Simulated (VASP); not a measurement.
VASP runs on NiSb (NiAs type, space group P6₃/mmc before its atoms were displaced, P1 as run) share one base input (PBE GGA, plane waves, VASP's PBE PAW potentials (set 64)) and change the settings named in each case.

File POSCAR:
```
NiSb
1
    3.9296700000     0.0000000000     0.0000000000
   -1.9648350000     3.4031940000     0.0000000000
    0.0000000000     0.0000000000     5.1161900000
Ni Sb
2 2
Direct
 -0.0061060000  -0.0031460000   0.0015540000
 -0.0017330000   0.0015510000   0.5039650000
  0.3415920000   0.6676070000   0.2496330000
  0.6662470000   0.3339880000   0.7448480000
```

**KPOINTS**
```
Automatic mesh
0
Gamma
5 5 4
0 0 0
```

**INCAR**
```
! general
SYSTEM  = NiSb
PREC    = Accurate
ENCUT   = 300
LREAL   = .FALSE.
LASPH   = .TRUE.

! electronic loop
EDIFF   = 1E-6
NELM    = 100
ALGO    = Normal
LMAXMIX = 4

! smearing
ISMEAR  = 0
SIGMA   = 0.272

! functional
GGA     = PE

! ions
ISIF    = 2

! output
LWAVE   = .FALSE.
LCHARG  = .FALSE.
```

POTCAR, in this order: Ni Sb (PBE.64 set). Program: vasp_std.

```
change                                                                                                                                      E(σ→0) (eV/atom)  pressure (GPa)  largest force (eV/Å)  −TS (eV)
------------------------------------------------------------------------------------------------------------------------------------------  ----------------  --------------  --------------------  --------
base run                                                                                                                                             -5.0635            4.16                 0.340   -0.0936
GGA removed, POTCAR Ni Sb (LDA.64 set)                                                                                                               -6.0195           -4.70                 0.299   -0.0939
GGA_COMPAT = .FALSE., LNONCOLLINEAR = .TRUE., LSORBIT = .TRUE., MAGMOM = 0.0 0.0 0.0 0.0 0.0 0.0 0.0 0.0 0.0 0.0 0.0 0.0, program vasp_ncl           -5.0961            4.09                 0.339   -0.0938
KPOINTS 7×7×5 Γ-centred mesh                                                                                                                         -5.0724            3.93                 0.333   -0.0790
```
 Energies of different potentials or functionals have different zeros.

The structure comes from a computed database's NiSb entry; how it stands against other phases isn't given here. The cell was not relaxed at this level, its atoms were moved at random. The run is not spin-polarised, so no magnetic state was tried.
